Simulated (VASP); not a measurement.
# Pb₈Se₇: saddle point by the improved dimer method

Pb₈Se₇, defect, 15 atoms in the cell. PBE, improved dimer method; PAW potentials Pb_d, Se (PBE set).

Path: a Se atom hops into a neighbouring Se vacancy; Length of the hop (Å): 4.328; Atoms free in the vibrations (from 0): 3, 5, 6, 7, 8.

## Input

INCAR.step1:
```
SYSTEM = Pb8Se7
PREC = Accurate ; ENCUT = 250
EDIFF = 1E-7 ; ISMEAR = 0
SIGMA = 0.05 ; LREAL = .False.
LASPH = .True. ; NELM = 100
ALGO = Normal ; LWAVE = .False.
LCHARG = .False. ; ISYM = 0
KPAR = 4 ; IBRION = 2
NSW = 100 ; ISIF = 2
EDIFFG = -0.005 ; POTIM = 0.5
```

INCAR.step2, as INCAR.step1 but for:
```
- EDIFF = 1E-7
- EDIFFG = -0.005
+ EDIFF = 1E-6
+ EDIFFG = -0.02
```

INCAR.step3, as INCAR.step2 but for:
```
- IBRION = 2
- NSW = 100
- ISIF = 2
- POTIM = 0.5
+ IBRION = 44
+ NSW = 300
```

INCAR.step4, as INCAR.step3 but for:
```
- EDIFF = 1E-6
- IBRION = 44
- NSW = 300
- EDIFFG = -0.02
+ EDIFF = 1E-7
+ IBRION = 5
+ NFREE = 2
+ POTIM = 0.015
+ NSW = 1
```

KPOINTS:
```
k-points
0
Gamma
  2 2 2
```

POSCAR.step1:
```
Pb8Se7
1.0
    0.0000000000      6.1213000000      6.1213000000
    6.1213000000      0.0000000000      6.1213000000
    6.1213000000      6.1213000000      0.0000000000
Pb Se
8 7
Direct
    0.0000000000      0.0000000000      0.0000000000
    0.0000000000      0.0000000000      0.5000000000
    0.0000000000      0.5000000000      0.0000000000
    0.0000000000      0.5000000000      0.5000000000
    0.5000000000      0.0000000000      0.0000000000
    0.5000000000      0.0000000000      0.5000000000
    0.5000000000      0.5000000000      0.0000000000
    0.5000000000      0.5000000000      0.5000000000
    0.2500000000      0.2500000000      0.7500000000
    0.2500000000      0.7500000000      0.2500000000
    0.2500000000      0.7500000000      0.7500000000
    0.7500000000      0.2500000000      0.2500000000
    0.7500000000      0.2500000000      0.7500000000
    0.7500000000      0.7500000000      0.2500000000
    0.7500000000      0.7500000000      0.7500000000
```

POSCAR.step2:
```
Pb8Se7
1.0
    0.0000000000      6.1213000000      6.1213000000
    6.1213000000      0.0000000000      6.1213000000
    6.1213000000      6.1213000000      0.0000000000
Pb Se
8 7
Direct
    0.0000000000      0.0000000000      0.0000000000
    0.0000000000      0.0000000000      0.5000000000
    0.0000000000      0.5000000000      0.0000000000
    0.0000000000      0.5000000000      0.5000000000
    0.5000000000      0.0000000000      0.0000000000
    0.5000000000      0.0000000000      0.5000000000
    0.5000000000      0.5000000000      0.0000000000
    0.5000000000      0.5000000000      0.5000000000
    0.2500000000      0.2500000000      0.2500000000
    0.2500000000      0.7500000000      0.2500000000
    0.2500000000      0.7500000000      0.7500000000
    0.7500000000      0.2500000000      0.2500000000
    0.7500000000      0.2500000000      0.7500000000
    0.7500000000      0.7500000000      0.2500000000
    0.7500000000      0.7500000000      0.7500000000
```

POSCAR.step3:
```
Pb8Se7                                  
1.0
    0.0000000000      6.1213000000      6.1213000000
    6.1213000000      0.0000000000      6.1213000000
    6.1213000000      6.1213000000      0.0000000000
Pb Se
8 7
Direct
   -0.0061644204      0.0088579189      0.0156651739
    0.0005236731      0.0001434059      0.5132212997
    0.0067074537      0.4904656234      0.0155076905
   -0.0447294646      0.5435777069      0.5225957237
    0.4924441976      0.0041081376      0.0179414156
    0.5401296559     -0.0409091856      0.5167710883
    0.4974649209      0.5012427971      0.0171062619
    0.4968742139      0.5001479113      0.5227573829
    0.2543431843      0.2519792126      0.5140369887
    0.2520253401      0.7559638488      0.2616977706
    0.2520679847      0.7461010680      0.7655230211
    0.7546651537      0.2522386005      0.2641779509
    0.7503518269      0.2417982627      0.7675038848
    0.7544620708      0.7478269036      0.2586666515
    0.7488707558      0.7512145193      0.7685015772

    0.0487413682      0.0487418525      0.0134682936
    0.0487420976      0.0487421596     -0.0135272684
    0.0352734353      0.0352144107      0.0000004523
    0.0622697068      0.0622089051      0.0000006071
    0.0352137871      0.0352728634      0.0000000411
    0.0622095798      0.0622695424     -0.0000008011
    0.0487415209      0.0487413518      0.0135272579
    0.0487419197      0.0487414284     -0.0134679988
   -0.6823829320     -0.6823828187     -0.0000000144
    0.0487414775      0.0487417052     -0.0000000879
    0.0487416189      0.0487418747     -0.0000002568
    0.0487415679      0.0487416691      0.0000000317
    0.0487415030      0.0487414632     -0.0000003083
    0.0487416456      0.0487418184      0.0000002653
    0.0487417035      0.0487417741     -0.0000002133
```

POSCAR.step4:
```
Pb8Se7
1.0
    0.0000000000      6.1213000000      6.1213000000
    6.1213000000      0.0000000000      6.1213000000
    6.1213000000      6.1213000000      0.0000000000
Pb Se
8 7
Selective dynamics
Direct
    0.0155510752      0.9944321101      0.9875545047  F F F
    0.9940978487      0.0162018729      0.5349787725  F F F
    0.0089693918      0.4968203329      0.9449294951  F F F
    0.9306822393      0.5577722443      0.5571598685  T T T
    0.4965598155      0.0093262562      0.0819103680  F F F
    0.5576945902      0.9304519612      0.4873643562  T T T
    0.4547604760      0.4570160341      0.0920616596  T T T
    0.4561285054      0.4547759410      0.5291100381  T T T
    0.2610463628      0.2615297414      0.5041586841  T T T
    0.2588041159      0.7722306147      0.2578462258  F F F
    0.2759071796      0.7382545660      0.7526178455  F F F
    0.7719249222      0.2589487687      0.2438215106  F F F
    0.7380674996      0.2763058170      0.7656477711  F F F
    0.8187504738      0.7114679006      0.2040158910  F F F
    0.7110920505      0.8192225700      0.7984968906  F F F
```

POSCAR.step5:
```
Pb8Se7
1.0
    0.0000000000      6.1213000000      6.1213000000
    6.1213000000      0.0000000000      6.1213000000
    6.1213000000      6.1213000000      0.0000000000
Pb Se
8 7
Selective dynamics
Direct
    0.0000001506      0.0000000386      0.0000000234  F F F
    0.0046254768      0.0046255218      0.4953743541  F F F
    0.0046253420      0.4953744772      0.0046254228  F F F
    0.0046256322      0.4953745105      0.4953744892  T T T
    0.4953743075      0.0046254795      0.0046256233  F F F
    0.4953745581      0.0046256156      0.4953744552  T T T
    0.4953744722      0.4953744540      0.0046257067  T T T
    0.5000001503      0.4999998628      0.4999998610  T T T
    0.2500000023      0.2499999918      0.7500000080  T T T
    0.2499999774      0.7500000200      0.2499999990  F F F
    0.2499999791      0.7500000253      0.7500000007  F F F
    0.7499999739      0.2499999732      0.2500000403  F F F
    0.7499999860      0.2500000087      0.7500000074  F F F
    0.7500000058      0.7500000144      0.2500000139  F F F
    0.7499999859      0.7500000067      0.7499999950  F F F
```

Commands (each step's output is kept before the next begins):
```
cat potpaw_PBE.64/Pb_d/POTCAR potpaw_PBE.64/Se/POTCAR > POTCAR
cp INCAR.step1 INCAR
cp POSCAR.step1 POSCAR
mpirun -np 4 vasp_std > vasp.out
cp INCAR.step2 INCAR
cp POSCAR.step2 POSCAR
mpirun -np 4 vasp_std > vasp.out
# the block under the positions in POSCAR is the starting axis: the straight line between the two relaxed ends
cp INCAR.step3 INCAR
cp POSCAR.step3 POSCAR
mpirun -np 4 vasp_std > vasp.out
# POSCAR: the saddle point
cp INCAR.step4 INCAR
cp POSCAR.step4 POSCAR
mpirun -np 4 vasp_std > vasp.out
# POSCAR: the relaxed minimum
cp POSCAR.step5 POSCAR
mpirun -np 4 vasp_std > vasp.out
```

## Result

- Barrier (eV): 1.432
- Barrier with zero-point energies (eV): 1.440
- Imaginary frequency (cm⁻¹): 33
- Imaginary modes at the saddle: 1
- Attempt frequency (THz): 0.1
- Force evaluations of the dimer: 183
- Largest force left (eV/Å): 0.0152
- Ionic steps, all stages: 255
- Electronic steps, all stages: 1587

Vibrations (cm⁻¹; a negative value is imaginary):

| Mode | Minimum | Saddle |
|---|---|---|
| 1 | 109 | 208 |
| 2 | 103 | 118 |
| 3 | 96 | 107 |
| 4 | 69 | 72 |
| 5 | 67 | 68 |
| 6 | 66 | 66 |
| 7 | 52 | 62 |
| 8 | 45 | 57 |
| 9 | 45 | 50 |
| 10 | 45 | 46 |
| 11 | 36 | 45 |
| 12 | 36 | 39 |
| 13 | 35 | 36 |
| 14 | 34 | 34 |
| 15 | 29 | -33 |

Harmonic rate, classical:

| Temperature (K) | Jumps per second |
|---|---|
| 300 | 1.3e-13 |
| 600 | 0.14 |
| 900 | 1.4e+03 |

The cell is PbSe (16 atoms) with one Se atom missing.

Limits: the cell holds 15 atoms, so the vacancy or interstitial meets its own images and the barrier isn't that of a lone defect; the attempt frequency counts the hopping atom and its nearest neighbours alone.

VASP 6.6.1 took 4183 s on 4 cores (Intel Xeon 6975P-C (Granite Rapids)), a shared host.
